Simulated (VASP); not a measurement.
A convergence study with VASP on Mg (hcp): a few settings are varied, all else stays as given below, so the limit is that of these other settings. The cell's lengths are 1 % over those of the tabulated start and one atom is moved, so it is off equilibrium.

```yaml
crystal:
  lattice:
    - [1.62105, -2.80774, 0.00000]
    - [1.62105, 2.80774, 0.00000]
    - [0.00000, 0.00000, 5.26210]
  atoms:
    - { symbol: Mg, position: [0.33333, 0.66667, 0.25000] }
    - { symbol: Mg, position: [0.68536, 0.35202, 0.75000] }
```

These are PBE GGA, VASP's PBE PAW potentials (set 64) (plane waves; VASP) values and carry that method's errors. The last row used: LREAL = Auto, 600 eV cut-off, 10×10×6 Γ-centred mesh, first-order Methfessel-Paxton smearing of 0.10 eV, potentials Mg.

```
setting                                        E (eV/atom)  pressure (GPa)  largest force (eV/Å)  plane waves
---------------------------------------------  -----------  --------------  --------------------  -----------
ENCUT = 300, LREAL = .FALSE., PREC = Normal        -1.4983           -1.36                 0.037          578
ENCUT = 400, LREAL = .FALSE., PREC = Normal        -1.4987           -1.35                 0.037          880
ENCUT = 500, LREAL = .FALSE., PREC = Normal        -1.4987           -1.35                 0.037         1240
ENCUT = 600, LREAL = .FALSE., PREC = Normal        -1.4987           -1.35                 0.037         1629
ENCUT = 500, LREAL = .FALSE., PREC = Accurate      -1.4987           -1.35                 0.037         1240
ENCUT = 600, LREAL = .FALSE., PREC = Accurate      -1.4987           -1.35                 0.037         1629
ENCUT = 300, LREAL = Auto, PREC = Normal           -1.4986           -1.36                 0.037          578
ENCUT = 400, LREAL = Auto, PREC = Normal           -1.4989           -1.35                 0.038          880
ENCUT = 500, LREAL = Auto, PREC = Normal           -1.4987           -1.34                 0.036         1240
ENCUT = 600, LREAL = Auto, PREC = Normal           -1.4986           -1.36                 0.036         1629
ENCUT = 300, LREAL = Auto, PREC = Accurate         -1.4985           -1.36                 0.036          578
ENCUT = 400, LREAL = Auto, PREC = Accurate         -1.4989           -1.34                 0.037          880
ENCUT = 500, LREAL = Auto, PREC = Accurate         -1.4987           -1.36                 0.037         1240
ENCUT = 600, LREAL = Auto, PREC = Accurate         -1.4987           -1.35                 0.037         1629
```

Left out are rungs that failed or repeat a setting and relaxations that didn't move; long series are thinned to 24 rows.

The compound is Mg in the hcp structure. The cell was not relaxed at this level, it is distorted from the ideal structure.
